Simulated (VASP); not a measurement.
All values below come from PBE GGA, VASP's PBE PAW potentials (set 64) (plane waves; VASP).

The input files of a VASP run:

File KPOINTS:
```
Automatic mesh
0
Gamma
8 8 5
0 0 0
```

### POSCAR
```
ZnO
1
    1.5794485802    -2.7356856485     0.0000000000
    1.5794485802     2.7356856485     0.0000000000
    0.0000000000     0.0000000000     5.0953422853
Zn O
2 2
Direct
  0.6666670000   0.3333330000   0.5013905827
  0.3333330000   0.6666670000   0.0013905827
  0.6666670000   0.3333330000   0.8806094173
  0.3333330000   0.6666670000   0.3806094173
```

**INCAR**
```
PSTRESS = 200   # kbar
PREC = Accurate
LCHARG = .FALSE.
NSW = 40
ALGO = Normal   # blocked Davidson
ISIF = 3   # ions, shape and volume
IBRION = 2
SYSTEM = ZnO
LASPH = .TRUE.   # aspherical one-centre terms
ISMEAR = 0
LREAL = .FALSE.   # projection in real space or not
SIGMA = 0.05   # width (eV)
EDIFFG = -0.02
NELM = 100   # most electronic steps
LWAVE = .FALSE.
EDIFF = 1E-6
GGA = PE
LMAXMIX = 4
ENCUT = 620   # plane-wave cut-off (eV)
```

POTCAR, in this order: Zn O (PBE.64 set). Program: vasp_std.

Output

File OSZICAR:
```
       N       E                     dE             d eps       ncg     rms          rms(c)
DAV:   1     0.312072488434E+03    0.31207E+03   -0.21181E+04  1320   0.274E+03
DAV:   2     0.121884064638E+02   -0.29988E+03   -0.28945E+03  1410   0.483E+02
DAV:   3    -0.201805797682E+02   -0.32369E+02   -0.32124E+02  1572   0.165E+02
DAV:   4    -0.208077354108E+02   -0.62716E+00   -0.62674E+00  1446   0.243E+01
DAV:   5    -0.208123313730E+02   -0.45960E-02   -0.45958E-02  1542   0.201E+00    0.172E+01
DAV:   6    -0.173895334449E+02    0.34228E+01   -0.11237E+01  2196   0.707E+01    0.108E+01
DAV:   7    -0.175772637521E+02   -0.18773E+00   -0.27252E+00  1328   0.193E+01    0.625E+00
DAV:   8    -0.175976372679E+02   -0.20374E-01   -0.69319E-01  1998   0.907E+00    0.173E+00
DAV:   9    -0.175418216070E+02    0.55816E-01   -0.17074E-01  2128   0.788E+00    0.297E-01
DAV:  10    -0.175453158002E+02   -0.34942E-02   -0.50167E-02  1352   0.172E+00    0.174E-01
DAV:  11    -0.175450991433E+02    0.21666E-03   -0.19098E-03  1970   0.823E-01    0.431E-02
DAV:  12    -0.175451583577E+02   -0.59214E-04   -0.29561E-04  1556   0.369E-01    0.276E-02
DAV:  13    -0.175451572793E+02    0.10784E-05   -0.31920E-05  1544   0.138E-01    0.119E-02
DAV:  14    -0.175451576700E+02   -0.39076E-06   -0.13775E-05  1420   0.313E-02    0.466E-03
DAV:  15    -0.175451572022E+02    0.46778E-06   -0.18169E-06   954   0.196E-02
   1 F= -.12048553E+02 E0= -.12048553E+02  d E =-.120486E+02
```

OUTCAR:
```
------------------------ aborting loop because EDIFF is reached ----------------------------------------
  FORCE on cell =-STRESS in cart. coord.  units (eV):
  Direction    XX          YY          ZZ          XY          YZ          ZX
  --------------------------------------------------------------------------------------
  Total        5.5098999      5.5099017      5.4877256      0.0000000      0.0000000      0.0000000
  in kB      200.4837824    200.4838498    199.6769478      0.0000000      0.0000000      0.0000000
  external PRESSURE =       0.2148600 kB  Pullay stress =     200.0000000 kB
  volume of cell :       44.03
      direct lattice vectors                 reciprocal lattice vectors
     1.579448580 -2.735685649  0.000000000     0.316566178 -0.182769537  0.000000000
     1.579448580  2.735685649  0.000000000     0.316566178  0.182769537  0.000000000
     0.000000000  0.000000000  5.095342285     0.000000000  0.000000000  0.196257669
  FREE ENERGIE OF THE ION-ELECTRON SYSTEM (eV)
  ---------------------------------------------------
  free  energy   TOTEN  =       -17.5451572022 eV

  energy  without entropy=      -17.5451572022  energy(sigma->0) =      -17.54515720
  enthalpy is  TOTEN    =       -12.0485531163 eV   P V=        5.4966040859

 reached required accuracy - stopping structural energy minimisation
```
(Selected blocks of OUTCAR.)

The compound is ZnO in the wurtzite structure. It was relaxed first under an external pressure of 20 GPa.
